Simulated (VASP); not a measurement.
VASP input:

**POSCAR**
```
TlBr
1
    3.9900000000     0.0000000000     0.0000000000
    0.0000000000     3.9900000000     0.0000000000
    0.0000000000     0.0000000000     3.9900000000
Tl Br
1 1
Direct
  0.0300751880   0.0125313283   0.0000000000
  0.5000000000   0.5000000000   0.5000000000
```

**INCAR**
```
SYSTEM = TlBr
PREC = Accurate
ENCUT = 400
EDIFF = 1E-6
NELM = 100
ALGO = Normal
LREAL = .FALSE.
LASPH = .TRUE.
ISMEAR = 0
SIGMA = 0.05
GGA = PE
LMAXMIX = 4
LWAVE = .FALSE.
LCHARG = .FALSE.
ISIF = 2
IBRION = 2
NSW = 0
EDIFFG = -0.01
```

### KPOINTS
```
Automatic mesh
0
Gamma
5 5 5
0 0 0
```

POTCAR, in this order: Tl_d Br (PBE.64 set). Program: vasp_std.

What VASP printed:

### standard output
```
 POSCAR found type information on POSCAR TlBr
 POSCAR found :  2 types and       2 ions
 Reading from existing POTCAR
 Reading from existing POTCAR
 LDA part: xc-table for (Slater+PW92), standard interpolation
 POSCAR, INCAR and KPOINTS ok, starting setup
 WAVECAR not read
 entering main loop
       N       E                     dE             d eps       ncg     rms          rms(c)
DAV:   1     0.855295441598E+02    0.85530E+02   -0.86901E+03  1140   0.100E+03
DAV:   2    -0.241138737206E+01   -0.87941E+02   -0.84793E+02  1332   0.220E+02
DAV:   3    -0.578389435069E+01   -0.33725E+01   -0.33674E+01  1188   0.396E+01
DAV:   4    -0.580171280805E+01   -0.17818E-01   -0.17818E-01  1320   0.361E+00
DAV:   5    -0.580187629566E+01   -0.16349E-03   -0.16349E-03  1218   0.334E-01    0.281E+00
DAV:   6    -0.555755327588E+01    0.24432E+00   -0.43553E-01  1260   0.366E+00    0.166E+00
DAV:   7    -0.553271791826E+01    0.24835E-01   -0.14805E-01  1110   0.187E+00    0.875E-01
DAV:   8    -0.553364288658E+01   -0.92497E-03   -0.17785E-02  1134   0.984E-01    0.134E-01
DAV:   9    -0.553341322862E+01    0.22966E-03   -0.14921E-03  1314   0.236E-01    0.735E-02
DAV:  10    -0.553354978875E+01   -0.13656E-03   -0.38583E-04  1134   0.113E-01    0.220E-02
DAV:  11    -0.553354470638E+01    0.50824E-05   -0.57547E-05  1194   0.548E-02    0.665E-03
DAV:  12    -0.553354561389E+01   -0.90750E-06   -0.45343E-06  1158   0.145E-02
   1 F= -.55335456E+01 E0= -.55335456E+01  d E =-.995900E-18
```

### OUTCAR
```
------------------------ aborting loop because EDIFF is reached ----------------------------------------
  FORCE on cell =-STRESS in cart. coord.  units (eV):
  Direction    XX          YY          ZZ          XY          YZ          ZX
  --------------------------------------------------------------------------------------
  Total        0.4171485      0.4118452      0.4102351      0.0162073      0.0000000      0.0000000
  in kB       10.5216181     10.3878566     10.3472438      0.4087910      0.0000000      0.0000000
  external PRESSURE =      10.4189062 kB  Pullay stress =       0.0000000 kB
  volume of cell :       63.52
      direct lattice vectors                 reciprocal lattice vectors
     3.990000000  0.000000000  0.000000000     0.250626566  0.000000000  0.000000000
     0.000000000  3.990000000  0.000000000     0.000000000  0.250626566  0.000000000
     0.000000000  0.000000000  3.990000000     0.000000000  0.000000000  0.250626566
  FREE ENERGIE OF THE ION-ELECTRON SYSTEM (eV)
  ---------------------------------------------------
  free  energy   TOTEN  =        -5.5335456139 eV

  energy  without entropy=       -5.5335456139  energy(sigma->0) =       -5.53354561
```
(Selected blocks of OUTCAR.)

Problem. The run ends quietly. Is anything wrong with it?

Solution. The cause: NSW = 0, so the ions never move. The run ends without an error. Against the sound run, the energy per atom (σ→0) goes up by 0.001 eV/atom; the pressure goes up by 0.09 GPa; the band gap stays essentially unchanged. To mend it, set NSW = 40.

The mended run (PBE GGA, plane waves, VASP's PBE PAW potentials (set 64)) converges, and its OSZICAR ends with
```
   7 F= -.55358690E+01 E0= -.55358690E+01  d E =-.232337E-02
```

The compound is TlBr in the CsCl type structure. The cell was not relaxed at this level, atoms are displaced from their ideal sites.
